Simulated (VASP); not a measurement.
All values below come from PBE GGA, VASP's PBE PAW potentials (set 64) (plane waves; VASP).

VASP ran on this input.

File KPOINTS:
```
Regular mesh
0
Gamma
 10 10 10
```

INCAR:
```
SYSTEM = HgSe
PREC = Accurate
ENCUT = 480
EDIFF = 1E-7
NELM = 100
ALGO = Normal
LREAL = .FALSE.
LASPH = .TRUE.
ISMEAR = 1
SIGMA = 0.1
GGA = PE
LMAXMIX = 6
LWAVE = .FALSE.
LCHARG = .FALSE.
ISIF = 3
IBRION = 2
NSW = 40
EDIFFG = -0.01
PSTRESS = 20
```

POSCAR:
```
HgSe
1
   -0.0000000000     3.0908843614     3.0908843614
    3.0908843614     0.0000000000     3.0908843614
    3.0908843614     3.0908843614     0.0000000000
Hg Se
1 1
Direct
  0.0000000000   0.0000000000   0.0000000000
  0.2500000000   0.2500000000   0.2500000000
```

POTCAR, in this order: Hg Se (PBE.64 set). Program: vasp_std.

The resulting files:

OSZICAR:
```
       N       E                     dE             d eps       ncg     rms          rms(c)
DAV:   1     0.108614514866E+03    0.10861E+03   -0.81144E+03  1230   0.114E+03
DAV:   2     0.380968841066E+00   -0.10823E+03   -0.10316E+03  1367   0.274E+02
DAV:   3    -0.435304064280E+01   -0.47340E+01   -0.47132E+01  1472   0.578E+01
DAV:   4    -0.437859703004E+01   -0.25556E-01   -0.25551E-01  1312   0.442E+00
DAV:   5    -0.437874232537E+01   -0.14530E-03   -0.14529E-03  1462   0.319E-01    0.749E+00
DAV:   6    -0.408323704607E+01    0.29551E+00   -0.62267E-01  1744   0.120E+01    0.584E+00
DAV:   7    -0.407405034830E+01    0.91867E-02   -0.12881E-01  1327   0.296E+00    0.264E+00
DAV:   8    -0.407331543998E+01    0.73491E-03   -0.15766E-02  1262   0.181E+00    0.214E-01
DAV:   9    -0.407314450060E+01    0.17094E-03   -0.22102E-03  1422   0.743E-01    0.836E-02
DAV:  10    -0.407314475697E+01   -0.25636E-06   -0.20486E-04  1267   0.211E-01    0.328E-02
DAV:  11    -0.407316126899E+01   -0.16512E-04   -0.52998E-05  1267   0.838E-02    0.135E-02
DAV:  12    -0.407315911065E+01    0.21583E-05   -0.12499E-05  1387   0.546E-02    0.521E-03
DAV:  13    -0.407315940643E+01   -0.29578E-06   -0.16393E-06  1247   0.847E-03    0.289E-03
DAV:  14    -0.407315932367E+01    0.82760E-07   -0.14842E-07  1102   0.444E-03
   1 F= -.33359384E+01 E0= -.33360045E+01  d E =-.333594E+01
```

### OUTCAR
```
------------------------ aborting loop because EDIFF is reached ----------------------------------------
  FORCE on cell =-STRESS in cart. coord.  units (eV):
  Direction    XX          YY          ZZ          XY          YZ          ZX
  --------------------------------------------------------------------------------------
  Total        0.7419928      0.7419928      0.7419928      0.0000000      0.0000000      0.0000000
  in kB       20.1294539     20.1294539     20.1294539      0.0000000      0.0000000      0.0000000
  external PRESSURE =       0.1294539 kB  Pullay stress =      20.0000000 kB
  volume of cell :       59.06
      direct lattice vectors                 reciprocal lattice vectors
     0.000000000  3.090884361  3.090884361    -0.161766000  0.161766000  0.161766000
     3.090884361  0.000000000  3.090884361     0.161766000 -0.161766000  0.161766000
     3.090884361  3.090884361  0.000000000     0.161766000  0.161766000 -0.161766000
  FREE ENERGIE OF THE ION-ELECTRON SYSTEM (eV)
  ---------------------------------------------------
  free  energy   TOTEN  =        -4.0731593237 eV

  energy  without entropy=       -4.0733576207  energy(sigma->0) =       -4.07322542
  enthalpy is  TOTEN    =        -3.3359383529 eV   P V=        0.7372209708

 reached required accuracy - stopping structural energy minimisation
```
(Selected blocks of OUTCAR.)

The compound is HgSe in the zinc blende structure. It was relaxed first under an external pressure of 2 GPa.
